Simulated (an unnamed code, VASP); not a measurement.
**One calculation of TeRu, two programs**

Contents of INCAR:

```
SYSTEM = TeRu
PREC = Accurate
ENCUT = 520
EDIFF = 1E-7
ISMEAR = 0
SIGMA = 0.05
LREAL = .FALSE.
LASPH = .TRUE.
NELM = 60
ALGO = Normal
ISIF = 2
LWAVE = .FALSE.
LCHARG = .FALSE.
ISPIN = 2
MAGMOM = 1 -1 0 0
LORBIT = 11
LMAXMIX = 4
LDAU = .TRUE.
LDAUTYPE = 2
LDAUL = 2 -1
LDAUU = 2 0
LDAUJ = 0 0
LDAUPRINT = 1
GGA = PS
```

The input KPOINTS:

```
regular mesh
0
G
  5 3 5
  0 0 0
```

File POSCAR:

```
TeRu
1.0
    1.8975414400      3.2866381900      0.0000000000
   -5.6926243400      3.2866381900      0.0000000000
    0.0000000000      0.0000000000      3.7038128800
Ru Te
2 2
Direct
    0.0000000000      0.0000000000      0.0000000000
    0.5000000000      0.5000000000      0.0000000000
    0.5000000000      0.8333333333      0.5000000000
    0.0000000000      0.3333333333      0.5000000000
```

input.yaml

```yaml
crystal:
  lattice:
    - [1.89754144, 3.28663819, 0.0]
    - [-5.69262434, 3.28663819, 0.0]
    - [0.0, 0.0, 3.70381288]
  atoms:
    - { symbol: Ru, position: [0.0, 0.0, 0.0], spin: 1.0 }
    - { symbol: Ru, position: [0.5, 0.5, 0.0], spin: -1.0 }
    - { symbol: Te, position: [0.5, 0.8333333333, 0.5] }
    - { symbol: Te, position: [0.0, 0.3333333333, 0.5] }
hamiltonian:
  xc: pbesol
  pseudopotentials: { kind: paw }
  hubbard: { sites: [{ species: Ru, l: d, u_eff: 2.0 }] }
magnetization:
  spin_polarized: true
kpoints:
  mp_grid: { grid: [5, 3, 5] }
scf:
  occupations: { method: gaussian, width: 0.05 }
output:
  forces: true
  stress: true
  eigenvalues: true
```

The cell comes from a database or a generator and needn't be the stable form of this composition.

Alike in both runs: task single point; functional PBEsol; k mesh 5 × 3 × 5; occupations gaussian, width 0.05 eV; collinear spin, antiferromagnetic start; Hubbard terms Ru d U = 2 eV.

```csv
,VASP,unnamed code
version,VASP 6.6.1,unnamed code
potentials or method,"VASP PAW PBE potentials, release 64 (Ru_pv, Te)",unnamed-code PAW
plane-wave cutoff (eV),520,420
valence electrons in the cell,40,64
```

The unnamed code gave:

| Item | Value |
| --- | --- |
| gap on the k mesh at the Fermi level (eV) | none |
| pressure (GPa) | -18.0 |
| largest component of the traceless stress (GPa) | 4.01 |
| rms of the force components (eV/Å) | 0.031 |
| net moment per atom (μB) | 0.00 |
| size of the moment on the site where the two differ most (μB) | 0.47 |

Q: Which values does VASP return?

A: gap on the k mesh at the Fermi level (eV): none; pressure (GPa): -16.1; largest component of the traceless stress (GPa): 3.78; rms of the force components (eV/Å): 0.082; net moment per atom (μB): 0.00; size of the moment on the site where the two differ most (μB): 0.96.

Site moments also hang on the region over which each program counts them. The programs project onto different local orbitals, so the same U acts differently. Atom by atom the forces differ by 0.051 eV/Å (rms over components). A gap of «none» marks a metal or a gap that the smearing closes. The two sets of potentials don't hold the same shells in valence.

Caveats: the U is typed as a test and isn't derived for this compound; the PAW data sets were made with another functional, which shifts forces and pressure a little (VASP); the magnetic or orbital state may not be the lowest (unnamed code); the PAW data sets come from PBE, with cores solved anew for the run's functional, which leaves a small shift of forces and pressure (unnamed code). The state reached can hang on the start; a lower one may exist. The runs have no spin-orbit coupling, so splittings on Te are missing.

Time and hardware:

- unnamed code: 153 s of wall time on 2 threads of an Intel Xeon at 2.7 GHz, started by `dft run input.yaml --threads 2 --pin off --max-ram 5632MiB --backend cpu --events-out ev --progress --plain --runs-dir out`.

Each time is that of a single run on a shared host, so it is rough. A time includes anything else that the run computed. The unnamed code was a development build.
